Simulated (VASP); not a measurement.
ZnSiP$_{2}$ (chalcopyrite) is relaxed at rising pressure, each step from the one before. Symmetry mostly holds the structure type, and other phases were not tried. The k-mesh is the same at every pressure.

Here is the system:

Space group I-42d (No. 122); a = b = 5.4243 Å, c = 10.5273 Å, α = β = γ = 90.00°

| atom | site | symmetry | x | y | z |
|---|---|---|---|---|---|
| Zn | 4a | -4.. | 0.0000 | 0.0000 | 0.0000 |
| Si | 4b | -4.. | 0.0000 | 0.0000 | 0.5000 |
| P | 8d | .2. | 0.2679 | 0.2500 | 0.1250 |
(The calculation used a cell of 8 atoms; values per cell refer to that cell.)

Calculation: PBE GGA, VASP's PBE PAW potentials (set 64) (plane waves; VASP). Numerical set-up: 500 eV cut-off, 6×6×6 Γ-centred mesh, Gaussian smearing of 0.050 eV, potentials Zn Si P.

```tsv
P (GPa)	V (Å³/atom)	H − H(0) (eV/atom)	space group	gap on the mesh (eV)	k-mesh
0	19.36	0.000	I-42d	1.35	6×6×6
5	18.37	0.588	I-42d	1.23	6×6×6
10	___	___	I-42d	1.12	6×6×6
20	16.40	2.206	I-42d	0.93	6×6×6
30	___	___	I-42d	0.76	6×6×6
45	14.54	4.607	I-42d	0.54	6×6×6
```

### Question
Some entries are withheld; supply them.

### Answer

- 30, V (Å³/atom): 15.53
- 30, H − H(0) (eV/atom): 3.202
- 10, V (Å³/atom): 17.57
- 10, H − H(0) (eV/atom): 1.148

The compound is ZnSiP2 in the chalcopyrite structure.
